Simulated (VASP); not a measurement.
A convergence study with VASP on ZrC (space group no. 225 when undisturbed): a few settings are varied, all else stays as given below, so the limit is that of these other settings. One atom is moved off its site, so that forces are finite.

```
CELL_PARAMETERS angstrom
      0.00000     2.35705     2.35705
      2.35705     0.00000     2.35705
      2.35705     2.35705     0.00000
ATOMIC_POSITIONS crystal
  Zr 0.01061 0.01061 0.98939
  C  0.50000 0.50000 0.50000
```

Calculation: PBE GGA, VASP's PBE PAW potentials (set 64) (plane waves; VASP). The last row used: 400 eV cut-off, 18×18×18 Γ-centred mesh, tetrahedra with Blöchl corrections, potentials Zr_sv C. ZrC is a metal, and in metals the forces computed with Blöchl corrections are not exact derivatives of the energy, so they can be far off on coarse meshes; smearing methods don't share this fault.

```json
[
 {"setting": "5×5×5 mesh", "E (eV/atom)": "-9.7020", "pressure (GPa)": "-0.85", "largest force (eV/Å)": "0.072", "irreducible k-points": "18"},
 {"setting": "6×6×6 mesh", "E (eV/atom)": "?", "pressure (GPa)": "?", "largest force (eV/Å)": "?", "irreducible k-points": "30"},
 {"setting": "8×8×8 mesh", "E (eV/atom)": "-9.7263", "pressure (GPa)": "-1.23", "largest force (eV/Å)": "0.248", "irreducible k-points": "59"},
 {"setting": "10×10×10 mesh", "E (eV/atom)": "-9.7280", "pressure (GPa)": "-1.22", "largest force (eV/Å)": "0.290", "irreducible k-points": "102"},
 {"setting": "12×12×12 mesh", "E (eV/atom)": "-9.7291", "pressure (GPa)": "-1.24", "largest force (eV/Å)": "0.302", "irreducible k-points": "163"},
 {"setting": "15×15×15 mesh", "E (eV/atom)": "-9.7294", "pressure (GPa)": "-1.23", "largest force (eV/Å)": "0.315", "irreducible k-points": "288"},
 {"setting": "18×18×18 mesh", "E (eV/atom)": "-9.7294", "pressure (GPa)": "-1.23", "largest force (eV/Å)": "?", "irreducible k-points": "480"}
]
```

### Question
What belongs in the gaps?

### Answer

- 18×18×18 mesh, largest force (eV/Å): 0.323
- 6×6×6 mesh, E (eV/atom): -9.7183
- 6×6×6 mesh, pressure (GPa): -1.11
- 6×6×6 mesh, largest force (eV/Å): 0.128

Left out are rungs that failed or repeat a setting and relaxations that didn't move; long series are thinned to 24 rows.

The structure is a typed ZrC crystal (space group no. 225). The cell was not relaxed at this level, it is distorted from the ideal structure.
